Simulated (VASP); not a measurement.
BaF₂ (fluorite): the cohesive energy from VASP (plane waves, PAW) at several levels of theory. Atoms are spin-polarised in a large box without symmetry, with the spin fixed by Hund's rule, and may not be in the lowest state of each functional; no zero-point energy is added.

```json
[
 {"level": "LDA", "cohesive energy (eV/atom)": "5.95", "error against measurement": "+11.0 %"},
 {"level": "PBE", "cohesive energy (eV/atom)": "5.24", "error against measurement": "-2.3 %"},
 {"level": "PBEsol", "cohesive energy (eV/atom)": "5.46", "error against measurement": "+1.9 %"},
 {"level": "SCAN", "cohesive energy (eV/atom)": "5.36", "error against measurement": "+0.1 %"},
 {"level": "r2SCAN", "cohesive energy (eV/atom)": "5.38", "error against measurement": "+0.4 %"}
]
```

Measured: 5.36 eV/atom at 0 K (as given by CRC Handbook of Chemistry and Physics, Standard Thermodynamic Properties of Chemical Substances; atomisation enthalpy at 298 K (5.341) less the gas atoms' H298-H0 (0.066; 5/2 kT for Ba), plus the solid's thermal (0.050) and zero-point (0.031) energy from a Debye model with theta = 321 K fitted to S(298) = 96.4 J/(mol K); atoms in their measured spin-orbit ground levels; the uncertainty is an estimate of this correction alone).

The cell of the LDA run:

```
CELL_PARAMETERS angstrom
      0.00000     3.04791     3.04791
      3.04791     0.00000     3.04791
      3.04791     3.04791     0.00000
ATOMIC_POSITIONS crystal
  Ba 0.00000 0.00000 0.00000
  F  0.25000 0.25000 0.25000
  F  0.75000 0.75000 0.75000
```

Only levels that ran to the end are used. Left out are those held back, those with too coarse a band path, GW runs whose mesh misses a band edge, hybrids' fits of cells that aren't cubic and levels without matching references; a question may draw on a part of the rest.
